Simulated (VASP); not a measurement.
All values below come from MS2 meta-GGA, VASP's PBE PAW potentials (set 64) (plane waves; VASP).

Input for VASP

### INCAR
```
SYSTEM = SnTe
PREC = Accurate; ENCUT = 520; LREAL = .False.
LASPH = .True.
EDIFF = 1E-7; NELM = 100; ALGO = Normal
LMAXMIX = 4; LMIXTAU = .True.
ISMEAR = 0; SIGMA = 0.05
METAGGA = MS2
ISIF = 2
LWAVE = .False.; LCHARG = .False.
```

**KPOINTS**
```
Automatic mesh
0
Gamma
7 7 7
0 0 0
```

File POSCAR:
```
SnTe
1
    0.0000000000     3.1035412031     3.1035412031
    3.1035412031     0.0000000000     3.1035412031
    3.1035412031     3.1035412031     0.0000000000
Sn Te
1 1
Direct
  0.0000000000   0.0000000000   0.0000000000
  0.5000000000   0.5000000000   0.5000000000
```

POTCAR, in this order: Sn_d Te (PBE.64 set). Program: vasp_std.

Output

OSZICAR:
```
       N       E                     dE             d eps       ncg     rms          rms(c)
DAV:   1     0.108549991721E+03    0.10855E+03   -0.89541E+03   566   0.148E+03
DAV:   2    -0.288794742668E+01   -0.11144E+03   -0.10969E+03   578   0.344E+02
DAV:   3    -0.112431288533E+02   -0.83552E+01   -0.79565E+01   740   0.836E+01
DAV:   4    -0.114379601658E+02   -0.19483E+00   -0.19480E+00   624   0.146E+01
DAV:   5    -0.114464621337E+02   -0.85020E-02   -0.85019E-02   862   0.282E+00    0.888E+00
DAV:   6     0.442044468509E-01    0.11491E+02   -0.86747E+00   626   0.406E+01    0.361E+00
DAV:   7     0.270322441956E+00    0.22612E+00   -0.11397E+00   674   0.174E+01    0.242E+00
DAV:   8     0.270179603497E+00   -0.14284E-03   -0.90472E-02   560   0.417E+00    0.101E+00
DAV:   9     0.275963267702E+00    0.57837E-02   -0.26621E-02   602   0.270E+00    0.313E-01
DAV:  10     0.268989060100E+00   -0.69742E-02   -0.15992E-02   572   0.202E+00    0.145E-01
DAV:  11     0.278791460834E+00    0.98024E-02   -0.46925E-03   566   0.947E-01    0.753E-02
DAV:  12     0.274128310273E+00   -0.46632E-02   -0.44295E-03   572   0.856E-01    0.699E-02
DAV:  13     0.276853976355E+00    0.27257E-02   -0.85879E-04   602   0.352E-01    0.327E-02
DAV:  14     0.276810149061E+00   -0.43827E-04   -0.62694E-04   572   0.347E-01    0.171E-02
DAV:  15     0.276918887623E+00    0.10874E-03   -0.32645E-04   566   0.268E-01    0.863E-03
DAV:  16     0.276921696282E+00    0.28087E-05   -0.12498E-05   662   0.484E-02    0.698E-03
DAV:  17     0.276920176348E+00   -0.15199E-05   -0.15441E-06   620   0.159E-02    0.300E-03
DAV:  18     0.276920604069E+00    0.42772E-06   -0.14951E-06   572   0.175E-02    0.167E-03
DAV:  19     0.276919957258E+00   -0.64681E-06   -0.20687E-07   532   0.523E-03    0.674E-04
DAV:  20     0.276919987203E+00    0.29946E-07   -0.11375E-08   298   0.155E-03
   1 F= 0.27691999E+00 E0= 0.27691999E+00  d E =-.249793E-14
```

OUTCAR:
```
------------------------ aborting loop because EDIFF is reached ----------------------------------------
  FORCE on cell =-STRESS in cart. coord.  units (eV):
  Direction    XX          YY          ZZ          XY          YZ          ZX
  --------------------------------------------------------------------------------------
  Total        0.5775622      0.5775622      0.5775622      0.0000000      0.0000000      0.0000000
  in kB       15.4777129     15.4777129     15.4777129      0.0000000      0.0000000      0.0000000
  external PRESSURE =      15.4777129 kB  Pullay stress =       0.0000000 kB
  volume of cell :       59.79
      direct lattice vectors                 reciprocal lattice vectors
     0.000000000  3.103541203  3.103541203    -0.161106287  0.161106287  0.161106287
     3.103541203  0.000000000  3.103541203     0.161106287 -0.161106287  0.161106287
     3.103541203  3.103541203  0.000000000     0.161106287  0.161106287 -0.161106287
 POSITION                                       TOTAL-FORCE (eV/Angst)
 -----------------------------------------------------------------------------------
      0.00000      0.00000      0.00000        -0.000000     -0.000000     -0.000000
      3.10354      3.10354      3.10354         0.000000      0.000000      0.000000
 -----------------------------------------------------------------------------------
    total drift:                               -0.000000      0.000000      0.000000
  FREE ENERGIE OF THE ION-ELECTRON SYSTEM (eV)
  ---------------------------------------------------
  free  energy   TOTEN  =         0.2769199872 eV

  energy  without entropy=        0.2769199872  energy(sigma->0) =        0.27691999
```
(Selected blocks of OUTCAR.)

OUTCAR:
```
 val. band max:        7.2498248341   @ k =   0.4286   0.0000   0.0000

 cond. band min:       7.8202628998   @ k =   0.4286   0.0000   0.0000


 Fermi energy:         7.5062275128

 k-point     1 :       0.0000    0.0000    0.0000
  band No.  band energies     occupation
      1     -14.8277      2.00000
      2     -14.8277      2.00000
      3     -14.7926      2.00000
      4     -14.7925      2.00000
      5     -14.7925      2.00000
      6      -5.7714      2.00000
      7       3.1299      2.00000
      8       5.1230      2.00000
      9       5.1230      2.00000
     10       5.1230      2.00000
     11      10.9083      0.00000
     12      10.9083      0.00000
     13      10.9084      0.00000
     14      12.0333      0.00000

 k-point     2 :       0.1429    0.0000    0.0000
  band No.  band energies     occupation
      1     -14.8285      2.00000
      2     -14.8285      2.00000
      3     -14.7921      2.00000
      4     -14.7912      2.00000
      5     -14.7911      2.00000
      6      -5.5843      2.00000
      7       1.9983      2.00000
      8       5.1529      2.00000
      9       5.1529      2.00000
     10       5.9359      2.00000
     11       9.9842      0.00000
     12       9.9842      0.00000
     13      10.0667      0.00000
     14      11.9938      0.00000

 k-point     3 :       0.2857    0.0000    0.0000
  band No.  band energies     occupation
      1     -14.8308      2.00000
      2     -14.8308      2.00000
      3     -14.7914      2.00000
      4     -14.7882      2.00000
      5     -14.7881      2.00000
      6      -5.0664      2.00000
      7       0.3061      2.00000
      8       5.2673      2.00000
      9       5.2673      2.00000
     10       6.7552      2.00000
     11       8.6736      0.00000
     12       8.6737      0.00000
     13       8.8645      0.00000
     14      12.7545      0.00000

 k-point     4 :       0.4286    0.0000    0.0000
  band No.  band energies     occupation
...
```

Unless said otherwise, spin-orbit coupling is left out, though it shifts the bands of the heavy elements here.

The compound is SnTe in the rock salt structure, which distorts at low temperature. This cell is one point of a volume scan, at 0.97 of the reference volume. The band edges printed are only those on the 7×7×7 mesh, which misses the L point. SnTe has its narrow gap at or near L, so their difference isn't the true gap.
